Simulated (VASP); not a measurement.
Computed with PBEsol GGA, VASP's PBE PAW potentials (set 64) (plane waves; VASP 6.6.1).

VASP ran on this input.

File KPOINTS:
```
kpoints
0
G
4 3 3
```

POSCAR:
```
GeS2
1.0
  5.8575054738   0.0000000000   0.4077345613
  0.0000000000   6.4904687758   0.0000000000
 -0.6174252792   0.0000000000   8.4653312613
Ge S
4 8
Cart
  1.4634880967   0.0043080454   0.1028673847
  4.0853047375   3.2495424333   4.5375328072
  3.7765920979   6.4861607304   8.7701984379
  1.1547754571   3.2409263425   4.3355330154
  5.6243419398   2.0040462065   3.5068938478
 -0.0755491056   5.2492805944   1.1335063441
 -0.3842617452   4.4864225693   5.3661719748
  5.3156293002   1.2411881814   7.7395594785
  2.6960584740   4.4652919363   3.2826113782
  2.8527343602   1.2200575484   1.3577888138
  2.5440217206   2.0251768395   5.5904544444
  2.3873458344   5.2704112274   7.5152770088
```

**INCAR**
```
ALGO=Normal
EDIFF=1E-6
EDIFFG=-0.02
ENCUT=400
GGA=PS
IBRION=2
ISIF=3
ISMEAR=0
LASPH=.TRUE.
LCHARG=.FALSE.
LMAXMIX=4
LREAL=.FALSE.
LWAVE=.FALSE.
NELM=100
NSW=60
PREC=Accurate
SIGMA=0.05
SYSTEM=GeS2
```

POTCAR, in this order: Ge_d S (PBE.64 set). Program: vasp_std.

The run wrote:

File OSZICAR:
```
       N       E                     dE             d eps       ncg     rms          rms(c)
DAV:   1     0.116036073527E+04    0.11604E+04   -0.40137E+04  2308   0.249E+03
DAV:   2     0.175688362658E+03   -0.98467E+03   -0.94925E+03  1840   0.788E+02
DAV:   3    -0.417959190297E+02   -0.21748E+03   -0.21209E+03  1948   0.208E+02
DAV:   4    -0.596392276143E+02   -0.17843E+02   -0.17675E+02  2128   0.725E+01
DAV:   5    -0.602613776578E+02   -0.62215E+00   -0.62016E+00  2224   0.130E+01    0.214E+01
DAV:   6    -0.586963926347E+02    0.15650E+01   -0.27447E+00  2460   0.121E+01    0.129E+01
DAV:   7    -0.584632362455E+02    0.23316E+00   -0.16559E+00  2384   0.480E+00    0.193E+00
DAV:   8    -0.584448892262E+02    0.18347E-01   -0.26556E-01  2370   0.377E+00    0.132E+00
DAV:   9    -0.584456785764E+02   -0.78935E-03   -0.12721E-02  2304   0.628E-01    0.456E-01
DAV:  10    -0.584453462849E+02    0.33229E-03   -0.23788E-03  2514   0.312E-01    0.469E-01
DAV:  11    -0.584456062144E+02   -0.25993E-03   -0.70913E-04  2216   0.125E-01    0.530E-02
DAV:  12    -0.584456199818E+02   -0.13767E-04   -0.21424E-05  2226   0.280E-02    0.199E-02
DAV:  13    -0.584456262042E+02   -0.62225E-05   -0.11761E-05  1960   0.239E-02    0.824E-03
DAV:  14    -0.584456265752E+02   -0.37100E-06   -0.89971E-07  1224   0.475E-03
   1 F= -.58445627E+02 E0= -.58445627E+02  d E =-.584456E+02
```

OUTCAR:
```
------------------------ aborting loop because EDIFF is reached ----------------------------------------
  FORCE on cell =-STRESS in cart. coord.  units (eV):
  Direction    XX          YY          ZZ          XY          YZ          ZX
  --------------------------------------------------------------------------------------
  Total       -0.2222698     -0.1089424     -0.0959009      0.0000000      0.0000000     -0.1344144
  in kB       -1.1009282     -0.5396044     -0.4750086      0.0000000      0.0000000     -0.6657703
  external PRESSURE =      -0.7051804 kB  Pullay stress =       0.0000000 kB
  volume of cell :      323.47
      direct lattice vectors                 reciprocal lattice vectors
     5.857505474  0.000000000  0.407734561     0.169858769  0.000000000  0.012388777
     0.000000000  6.490468776  0.000000000     0.000000000  0.154072076  0.000000000
    -0.617425279  0.000000000  8.465331261    -0.008181285  0.000000000  0.117532160
  FREE ENERGIE OF THE ION-ELECTRON SYSTEM (eV)
  ---------------------------------------------------
  free  energy   TOTEN  =       -58.4456265752 eV

  energy  without entropy=      -58.4456265752  energy(sigma->0) =      -58.44562658

 reached required accuracy - stopping structural energy minimisation
```
(Selected blocks of OUTCAR.)

The structure was generated: GeS2 was put into the baddeleyite type (P2_1/c), which need not be its known phase. It was relaxed first, which changed the volume by +63 %. The start is the result of an earlier pass.
